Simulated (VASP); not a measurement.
# BeTe (R3m) in VASP: further runs

BeTe is run at these levels: PBEsol; tasks: single point.

All numbers are computed with VASP 6.6.1; they aren't measurements. Logs are shortened: lines on timing, memory, paths and dates and some standing lists are left out, and cuts for length are marked.

**1. The cell of the first run**

The structure is trigonal, space group R3m (No. 160). The conventional cell has a = 4.059 Å, b = 4.059 Å, c = 9.606 Å, α = 90.00°, β = 90.00°, γ = 120.00°. Be (site symmetry 3m) has 4 Te at 2.43 to 2.47 Å within 3.2 Å. Within 3.2 Å of Te (site symmetry 3m) lie 4 Be at 2.43 to 2.47 Å.

**2. Single point, PBEsol**

INCAR reads:

```
SYSTEM = BeTe
PREC = Accurate
ENCUT = 520
EDIFF = 1E-6
ISMEAR = 0
SIGMA = 0.01
LREAL = .False.
LASPH = .True.
NELM = 80
ALGO = Normal
ISIF = 2
LWAVE = .False.
LCHARG = .False.
GGA = PS
NBANDS = 21
```

KPOINTS reads:

```
regular mesh
0
Gamma
  6 6 4
  0 0 0
```

POSCAR reads:

```
BeTe
1.0
    4.0590000000      0.0000000000      0.0000000000
   -2.0295000000      3.5151971140      0.0000000000
    0.0000000000      0.0000000000      9.6056861594
Be Te
3 3
Direct
    0.0000000000      0.0000000000     -0.0014172730
    0.3333333333      0.6666666667      0.3319160603
    0.6666666667      0.3333333333      0.6652493937
    0.0000000000      0.0000000000      0.2514172730
    0.3333333333      0.6666666667      0.5847506063
    0.6666666667      0.3333333333      0.9180839397
```

Potentials or basis: VASP PAW PBE potentials, release 64 (Be, Te).

Started as:

```sh
> cat potpaw_PBE.64/Be/POTCAR potpaw_PBE.64/Te/POTCAR > POTCAR
> mpirun -np 1 vasp_std > vasp.out
```

OUTCAR:

```text
SYSTEM = BeTe
   PREC = Accurate
   ENCUT = 520
   EDIFF = 1E-6
   ISMEAR = 0
   LREAL = .False.
   LASPH = .True.
   NELM = 80
   ISIF = 2
   GGA = PS

 ion  position               nearest neighbor table
   1  0.000  0.000  0.999-   4 2.43   6 2.47   6 2.47   6 2.47
   2  0.333  0.667  0.332-   5 2.43   4 2.47   4 2.47   4 2.47
   3  0.667  0.333  0.665-   6 2.43   5 2.47   5 2.47   5 2.47
   4  0.000  0.000  0.251-   1 2.43   2 2.47   2 2.47   2 2.47
   5  0.333  0.667  0.585-   2 2.43   3 2.47   3 2.47   3 2.47
   6  0.667  0.333  0.918-   3 2.43   1 2.47   1 2.47   1 2.47

  LATTYP: Found a hexagonal cell.
 ALAT       =     4.0590000000
 C/A-ratio  =     2.3665154372

  Lattice vectors:

 A1 = (   4.0590000000,   0.0000000000,   0.0000000000)
 A2 = (  -2.0295000000,   3.5151971140,   0.0000000000)
 A3 = (   0.0000000000,   0.0000000000,   9.6056861594)

Analysis of symmetry for initial positions (statically):
=====================================================================
 Subroutine PRICEL returns following result:

  LATTYP: Found a trigonal (rhomboedric) cell.
 ALAT       =     3.9678660598
 COS(alpha) =     0.4767682373

  Lattice vectors:

 A1 = (   2.0294999996,   1.1717323716,  -3.2018953871)
 A2 = (   0.0000000002,  -2.3434647428,  -3.2018953861)
 A3 = (  -2.0294999998,   1.1717323712,  -3.2018953861)

   3 primitive cells build up your supercell.

 Routine SETGRP: Setting up the symmetry group for a
 hexagonal supercell.

 Subroutine GETGRP returns: Found  6 space group operations
 (whereof  6 operations were pure point group operations)
 out of a pool of 24 trial point group operations.

The static configuration has the point symmetry C_3v.

Analysis of symmetry for dynamics (positions and initial velocities):
=====================================================================
 Subroutine PRICEL returns following result:

  LATTYP: Found a trigonal (rhomboedric) cell.
 ALAT       =     3.9678660598
 COS(alpha) =     0.4767682373

  Lattice vectors:

 A1 = (   2.0294999996,   1.1717323716,  -3.2018953871)
 A2 = (   0.0000000002,  -2.3434647428,  -3.2018953861)
 A3 = (  -2.0294999998,   1.1717323712,  -3.2018953861)

   3 primitive cells build up your supercell.

 Routine SETGRP: Setting up the symmetry group for a
 hexagonal supercell.

 Subroutine GETGRP returns: Found  6 space group operations
 (whereof  6 operations were pure point group operations)
 out of a pool of 24 trial point group operations.

The dynamic configuration has the point symmetry C_3v.

 Subroutine INISYM returns: Found  6 space group operations
 (whereof  6 operations are pure point group operations),
 and found     3 'primitive' translations

----------------------------------------------------------------------------------------

                                     Primitive cell

  volume of cell :      45.6852

  direct lattice vectors                    reciprocal lattice vectors
     2.029500000  1.171732372 -3.201895387     0.246366100  0.142239534 -0.104105004
     0.000000000 -2.343464743 -3.201895386    -0.000000000 -0.284479068 -0.104105004
    -2.029500000  1.171732371 -3.201895386    -0.246366100  0.142239534 -0.104105004

  length of vectors
     3.967866060  3.967866059  3.967866059     0.302929352  0.302929352  0.302929352

  position of ions in fractional coordinates (direct lattice)
     0.001417273  0.001417273  0.001417273
     0.748582727  0.748582727  0.748582727

  ion indices of the primitive-cell ions
   primitive index   ion index
                 1           1
                 2           4

----------------------------------------------------------------------------------------

 KPOINTS: regular mesh

Automatic generation of k-mesh.
 Grid dimensions read from file:
 generate k-points for:    6    6    4

 Generating k-lattice:

  Cartesian coordinates                     Fractional coordinates (reciprocal lattice)
     0.041061017  0.023706589  0.000000000     0.166666667  0.000000000  0.000000000
     0.000000000  0.047413178  0.000000000     0.000000000  0.166666667  0.000000000
     0.000000000  0.000000000  0.026026251     0.000000000  0.000000000  0.250000000

  Length of vectors
     0.047413178  0.047413178  0.026026251

  Shift w.r.t. Gamma in fractional coordinates (k-lattice)
     0.000000000  0.000000000  0.000000000

 Subroutine IBZKPT returns following result:
 ===========================================

 Found     24 irreducible k-points:

 Following reciprocal coordinates:
            Coordinates               Weight
  0.000000  0.000000  0.000000      1.000000
  0.166667 -0.000000  0.000000      6.000000
  0.333333 -0.000000  0.000000      6.000000
  0.500000 -0.000000  0.000000      3.000000
  0.166667  0.166667  0.000000      6.000000
  0.333333  0.166667  0.000000     12.000000
[... 16 lines left out ...]
  0.333333  0.166667  0.500000     12.000000
  0.333333  0.333333  0.500000      2.000000
   k-points           NKPTS =     24   k-points in BZ     NKDIM =     24   number of bands    NBANDS=     21
   number of dos      NEDOS =    301   number of ions     NIONS =      6
   total plane-waves  NPLWV =  64800
   dimension x,y,z NGX =    30 NGY =   30 NGZ =   72
   dimension x,y,z NGXF=    60 NGYF=   60 NGZF=  144
   ions per type =               3   3
   NGX,Y,Z   is equivalent  to a cutoff of  12.29, 12.29, 12.46 a.u.
   NGXF,Y,Z  is equivalent  to a cutoff of  24.57, 24.57, 24.92 a.u.
 SYSTEM =  BeTe
   PREC   = accura    normal or accurate (medium, high low for compatibility)
   ISTART =      0    job   : 0-new  1-cont  2-samecut
   ICHARG =      2    charge: 1-file 2-atom 10-const
   ISPIN  =      1    spin polarized calculation?
   LNONCOLLINEAR =      F non collinear calculations
   LSORBIT =      F    spin-orbit coupling
   LASPH  =      T    aspherical Exc in radial PAW
   ENCUT  =  520.0 eV  38.22 Ry    6.18 a.u.   7.55  7.55 17.86*2*pi/ulx,y,z
   NELM   =     80;   NELMIN=  2; NELMDL= -5     # of ELM steps
   EDIFF  = 0.1E-05   stopping-criterion for ELM
   LREAL  =      F    real-space projection
   EDIFFG = 0.1E-04   stopping-criterion for IOM
   NSW    =      0    number of steps for IOM
   IBRION =     -1    ionic relax: 0-MD 1-quasi-New 2-CG
   NFREE  =      0    steps in history (QN), initial steepest desc. (CG)
   ISIF   =      2    stress and relaxation
   ISYM   =      2    0-nonsym 1-usesym 2-fastsym
   POTIM  = 0.5000    time-step for ionic-motion
   TEBEG  =    0.0;   TEEND  =   0.0 temperature during run
   PSTRESS=    0.0 pullay stress
   NELECT =      24.0000    total number of electrons
   NUPDOWN=      -1.0000    fix difference up-down
   EMIN   =  10.00;   EMAX   =-10.00  energy-range for DOS
   EFERMI =   0.00;   METHOD = LEGACY
   ISMEAR =     0;   SIGMA  =   0.01  broadening in eV -4-tet -1-fermi 0-gaus
   EFERMI_NEDOS =   21; number of points for ismear=-14 and -15
   IALGO  =     38    algorithm
   IMIX   =      4    mixing-type and parameters
     AMIX     =   0.40;   BMIX     =  1.00
     AMIX_MAG =   1.60;   BMIX_MAG =  1.00
  volume/ion in A,a.u.               =      22.84       154.15
  Fermi-wavevector in a.u.,A,eV,Ry     =   0.915896  1.730793 11.413460  0.838866
  Thomas-Fermi vector in A             =   2.040690
   LORBIT       =      0    0 simple, 1 ext, 2 COOP (PROOUT), +10 PAW based schemes
   GGA     = PS    functional components
   LHFCALC =     F    Hartree Fock is set to
   AEXX    =    0.0000 exact exchange contribution
   IVDW    =     0    specifies the selected vdW correction
   LEPSILON=     F    determine dielectric tensor
   LRPA    =     F    only Hartree local field effects (RPA)
 non-spin polarized calculation
 Gauss-broadening in eV      SIGMA  =   0.01
  energy-cutoff  :      520.00
  volume of cell :      137.06
 maximum number of plane-waves:      3718
   NGX = 15   NGY = 15   NGZ = 35

 number of electron      23.9999998 magnetization

 Free energy of the ion-electron system (eV)
  ---------------------------------------------------
  ext. energy  EPLUGINS =         0.00000000
  ---------------------------------------------------
  free energy    TOTEN  =       -24.58329864 eV

  energy without entropy =      -24.58329864  energy(sigma->0) =      -24.58329864

 E-fermi :   4.9967     XC(G=0):  -9.1117

 val. band max:        4.9156848488   @ k =   0.0000   0.0000   0.0000
 cond. band min:       6.6312387879   @ k =   0.5000  -0.0000   0.0000
 fundamental gap:      1.7155539392
 Fermi energy:         4.9966763451

 k-point     1 :       0.0000    0.0000    0.0000
  band No.  band energies     occupation
      1      -7.4309      2.00000
      2      -6.4828      2.00000
      3      -6.4828      2.00000
      4       0.4686      2.00000
      5       0.4686      2.00000
      6       3.7117      2.00000
[... 13 lines left out ...]
     20       9.2528      0.00000
     21       9.2528      0.00000

 k-point     2 :       0.1667   -0.0000    0.0000
  band No.  band energies     occupation
      1      -7.2144      2.00000
      2      -6.3242      2.00000
      3      -6.3139      2.00000
      4       0.5472      2.00000
      5       0.5603      2.00000
      6       2.2788      2.00000
[... 13 lines left out ...]
     20       9.7182      0.00000
     21       9.9773      0.00000

 k-point     3 :       0.3333   -0.0000    0.0000
  band No.  band energies     occupation
      1      -6.6480      2.00000
      2      -6.0186      2.00000
      3      -5.9121      2.00000
      4       0.0144      2.00000
      5       0.2175      2.00000
      6       0.8915      2.00000
[... 13 lines left out ...]
     20      10.6551      0.00000
     21      11.3180      0.00000
[... 457 lines left out ...]
 k-point    23 :       0.3333    0.1667    0.5000
  band No.  band energies     occupation
      1      -6.1462      2.00000
      2      -6.0273      2.00000
      3      -5.6584      2.00000
      4      -0.2992      2.00000
      5       0.1864      2.00000
      6       0.3488      2.00000
[... 13 lines left out ...]
     20      10.9754      0.00000
     21      11.2659      0.00000

 k-point    24 :       0.3333    0.3333    0.5000
  band No.  band energies     occupation
      1      -5.8101      2.00000
      2      -5.8101      2.00000
      3      -5.8101      2.00000
      4      -0.0197      2.00000
      5      -0.0197      2.00000
      6      -0.0197      2.00000
[... 13 lines left out ...]
     20      11.3044      0.00000
     21      11.3044      0.00000

------------------------ aborting loop because EDIFF is reached ----------------------------------------

  FORCE on cell =-STRESS in cart. coord.  units (eV):
  Direction    XX          YY          ZZ          XY          YZ          ZX
  --------------------------------------------------------------------------------------
  -------------------------------------------------------------------------------------
  Total       -2.4637845     -2.4637845      0.2407048     -0.0000000      0.0000000      0.0000000
  in kB      -28.8015707    -28.8015707      2.8138321     -0.0000000      0.0000000      0.0000000
  external PRESSURE =     -18.2631031 kB  Pullay stress =       0.0000000 kB

 VOLUME and BASIS-vectors are now :
 -----------------------------------------------------------------------------
  energy-cutoff  :      520.00
  volume of cell :      137.06
      direct lattice vectors                 reciprocal lattice vectors
     4.059000000  0.000000000  0.000000000     0.246366100  0.142239534  0.000000000
    -2.029500000  3.515197114  0.000000000     0.000000000  0.284479068  0.000000000
     0.000000000  0.000000000  9.605686159     0.000000000  0.000000000  0.104105004

 POSITION                                       TOTAL-FORCE (eV/Angst)
 -----------------------------------------------------------------------------------
      0.00000      0.00000      9.59207         0.000000     -0.000000     -0.004707
     -0.00000      2.34346      3.18828         0.000000     -0.000000     -0.004707
      2.02950      1.17173      6.39018         0.000000      0.000000     -0.004707
      0.00000      0.00000      2.41504        -0.000000     -0.000000      0.004707
     -0.00000      2.34346      5.61693        -0.000000      0.000000      0.004707
      2.02950      1.17173      8.81883        -0.000000     -0.000000      0.004707
 -----------------------------------------------------------------------------------
    total drift:                               -0.000001      0.000000     -0.000182

  FREE ENERGIE OF THE ION-ELECTRON SYSTEM (eV)
  ---------------------------------------------------
  free  energy   TOTEN  =       -24.5832986448 eV

  energy  without entropy=      -24.5832986448  energy(sigma->0) =      -24.58329864
```

Wall time 1.9 min (1 thread of Intel Xeon 8259CL, shared host); peak memory 0.27 GiB.

What came out:

```
Free energy            : -24.5833 eV
Pressure               : -1.8 GPa
Largest force          : 0.005 eV/Å
Band gap on the k mesh : 1.72 eV
```

Forces in eV/Å, atoms in the order of the input:
```
Be   0.000  0.000 -0.005
Be   0.000  0.000 -0.005
Be   0.000  0.000 -0.005
Te   0.000  0.000  0.005
Te   0.000  0.000  0.005
Te   0.000  0.000  0.005
```

Caveat: the PAW data sets were made with another functional, which shifts forces and pressure a little; spin-orbit coupling is left out, which moves the levels of the heavy elements.

(Part 1 of 2 ends here.)
